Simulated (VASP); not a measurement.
OSZICAR of a VASP run on K$_{2}$PtC$_{2}$ (space group P-3m1):

**OSZICAR**
```
       N       E                     dE             d eps       ncg     rms          rms(c)
DAV:   1     0.166914757130E+03    0.16691E+03   -0.17233E+04  1188   0.150E+03
DAV:   2    -0.767818878519E+02   -0.24370E+03   -0.23790E+03  1382   0.377E+02
DAV:   3    -0.969554194103E+02   -0.20174E+02   -0.20044E+02  1960   0.925E+01
DAV:   4    -0.977582850287E+02   -0.80287E+00   -0.79900E+00  1806   0.174E+01
DAV:   5    -0.977873148882E+02   -0.29030E-01   -0.29028E-01  1808   0.232E+00    0.167E+01
DAV:   6    -0.874728903929E+02    0.10314E+02   -0.19495E+01  1442   0.291E+01    0.707E+00
DAV:   7    -0.837755913451E+02    0.36973E+01   -0.33156E+00  1494   0.128E+01    0.414E+00
DAV:   8    -0.841476388750E+02   -0.37205E+00   -0.14458E+00  1510   0.819E+00    0.217E+00
DAV:   9    -0.838847301050E+02    0.26291E+00   -0.70805E-01  1344   0.730E+00    0.770E-01
DAV:  10    -0.842550268045E+02   -0.37030E+00   -0.44176E-01  1230   0.537E+00    0.638E-01
DAV:  11    -0.842824334460E+02   -0.27407E-01   -0.15575E-01  1236   0.316E+00    0.252E-01
DAV:  12    -0.843113250119E+02   -0.28892E-01   -0.51705E-02  1224   0.207E+00    0.173E-01
DAV:  13    -0.843221603538E+02   -0.10835E-01   -0.69299E-03  1284   0.776E-01    0.571E-02
DAV:  14    -0.843256067929E+02   -0.34464E-02   -0.15604E-03  1528   0.316E-01    0.223E-02
DAV:  15    -0.843266767626E+02   -0.10700E-02   -0.36174E-04  1410   0.180E-01    0.150E-02
DAV:  16    -0.843268055845E+02   -0.12882E-03   -0.13019E-04  1392   0.107E-01    0.102E-02
DAV:  17    -0.843268110226E+02   -0.54380E-05   -0.27166E-05  1446   0.559E-02    0.653E-03
DAV:  18    -0.843268247801E+02   -0.13758E-04   -0.63388E-06  1624   0.223E-02    0.356E-03
DAV:  19    -0.843268280439E+02   -0.32638E-05   -0.27758E-06  1400   0.146E-02    0.111E-03
DAV:  20    -0.843268291281E+02   -0.10842E-05   -0.95008E-07  1440   0.939E-03    0.460E-04
DAV:  21    -0.843268295404E+02   -0.41236E-06   -0.26077E-07  1176   0.506E-03    0.245E-04
DAV:  22    -0.843268294963E+02    0.44145E-07   -0.41576E-08  1038   0.217E-03
   1 F= -.84326829E+02 E0= -.84326829E+02  d E =0.000000E+00
       N       E                     dE             ncg
       N       E                     dE             ncg
```

### Question
Which electronic solver shows in the log?

### Answer
It is blocked Davidson (ALGO = Normal, or the opening steps of other solvers). The INCAR had ALGO = Normal.

### Question
Can the final energy be trusted as converged?

### Answer
Self-consistency was reached. It stopped with EDIFF = 1E-7, NELM = 100 (r2SCAN meta-GGA, plane waves, VASP's PBE PAW potentials (set 64)).

The structure comes from a computed database's K2PtC2 entry (P-3m1); how it stands against other phases isn't given here. It was relaxed first, but not to the r2SCAN minimum: forces of up to 0.34 eV/Å remain on the carbon atoms in this static run.
